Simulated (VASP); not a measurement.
VASP ran on this input.

POSCAR:
```
HfC
1
    0.0000000000     2.3664000000     2.3664000000
    2.3664000000     0.0000000000     2.3664000000
    2.3664000000     2.3664000000     0.0000000000
Hf C
1 1
Direct
  0.0000000000   0.0000000000   0.0000000000
  0.5000000000   0.5000000000   0.5000000000
```

### KPOINTS
```
Automatic mesh
0
Gamma
10 10 10
0 0 0
```

### INCAR
```
SYSTEM = HfC
PREC = Accurate
ENCUT = 520
EDIFF = 1E-6
NELM = 100
ALGO = Normal
LREAL = .FALSE.
LASPH = .TRUE.
ISMEAR = 1
SIGMA = 0.1
LMAXMIX = 6
LWAVE = .FALSE.
LCHARG = .FALSE.
ISIF = 2
METAGGA = R2SCAN
LEPSILON = .TRUE.
```

POTCAR, in this order: Hf_pv C (PBE.64 set). Program: vasp_std.

### Question
What happens when VASP runs on this input?

### Answer
There is a fault: LEPSILON was set with a meta-GGA. VASP stops with an error: You have switched on METAGGA and linear-response routines. This combination is currently not supported. If you have selected LEPSILON=.TRUE., you can try using LCALCEPS=.TRUE. instead. In all other cases, VASP will stop. SOOO sorry... ----> I REFUSE TO CONTINUE WITH THIS SICK JOB ... BYE!!! <----

standard output:
```
 POSCAR found type information on POSCAR HfC
 POSCAR found :  2 types and       2 ions
 Reading from existing POTCAR
 Reading from existing POTCAR

 -----------------------------------------------------------------------------
|                                                                             |
|               ----> ADVICE to this user running VASP <----                  |
|                                                                             |
|     You enforced a specific xc type in the INCAR file but a different       |
|     type was found in the POTCAR file.                                      |
|     I HOPE YOU KNOW WHAT YOU ARE DOING!                                     |
|                                                                             |
 -----------------------------------------------------------------------------

 LDA part: xc-table for (None), standard interpolation
 POSCAR, INCAR and KPOINTS ok, starting setup
 WAVECAR not read
 entering main loop
       N       E                     dE             d eps       ncg     rms          rms(c)
DAV:   1    -0.135708965758E+02   -0.13571E+02   -0.81036E+03  1034   0.126E+03
DAV:   2    -0.612993391644E+02   -0.47728E+02   -0.45209E+02  1383   0.220E+02
DAV:   3    -0.632109590892E+02   -0.19116E+01   -0.18848E+01  1360   0.335E+01
DAV:   4    -0.632316461645E+02   -0.20687E-01   -0.20661E-01  1274   0.366E+00
DAV:   5    -0.632319338811E+02   -0.28772E-03   -0.28768E-03  1399   0.330E-01    0.570E+01
DAV:   6    -0.571323770621E+02    0.60996E+01   -0.14465E+01  1192   0.224E+01    0.382E+01
DAV:   7    -0.572512301057E+02   -0.11885E+00   -0.46020E-01  1226   0.652E+00    0.207E+01
DAV:   8    -0.572676686626E+02   -0.16439E-01   -0.37850E-02  1153   0.209E+00    0.393E+00
DAV:   9    -0.572662953148E+02    0.13733E-02   -0.46293E-03  1178   0.646E-01    0.142E+00
DAV:  10    -0.572664205969E+02   -0.12528E-03   -0.90018E-04  1248   0.296E-01    0.333E-01
DAV:  11    -0.572664223378E+02   -0.17410E-05   -0.23917E-05  1298   0.533E-02    0.264E-01
DAV:  12    -0.572664251903E+02   -0.28525E-05   -0.22394E-05  1189   0.395E-02    0.124E-02
DAV:  13    -0.572664257820E+02   -0.59176E-06   -0.10865E-06   643   0.925E-03
   1 F= -.57266426E+02 E0= -.57266594E+02  d E =0.503223E-03

 -----------------------------------------------------------------------------
|                                                                             |
|     EEEEEEE  RRRRRR   RRRRRR   OOOOOOO  RRRRRR      ###     ###     ###     |
|     E        R     R  R     R  O     O  R     R     ###     ###     ###     |
|     E        R     R  R     R  O     O  R     R     ###     ###     ###     |
|     EEEEE    RRRRRR   RRRRRR   O     O  RRRRRR       #       #       #      |
|     E        R   R    R   R    O     O  R   R                               |
|     E        R    R   R    R   O     O  R    R      ###     ###     ###     |
|     EEEEEEE  R     R  R     R  OOOOOOO  R     R     ###     ###     ###     |
|                                                                             |
|     You have switched on METAGGA and linear-response routines. This         |
|     combination is currently not supported. If you have selected            |
|     LEPSILON=.TRUE., you can try using LCALCEPS=.TRUE. instead. In all      |
|     other cases, VASP will stop. SOOO sorry...                              |
|                                                                             |
|       ---->  I REFUSE TO CONTINUE WITH THIS SICK JOB ... BYE!!! <----       |
|                                                                             |
 -----------------------------------------------------------------------------
```

To mend it, leave out LEPSILON: HfC is a metal in PBE, so it has no finite static electronic dielectric constant to compute. For an insulator, use a GGA with LEPSILON, or finite fields (LCALCEPS) with the meta-GGA. The plain static run on this cell without LEPSILON (PBE GGA, plane waves, VASP's PBE PAW potentials (set 64)) converges, and its OSZICAR ends with
```
   1 F= -.20988946E+02 E0= -.20988948E+02  d E =0.371305E-05
```

The compound is HfC in the rock salt structure. The cell was not relaxed at this level.
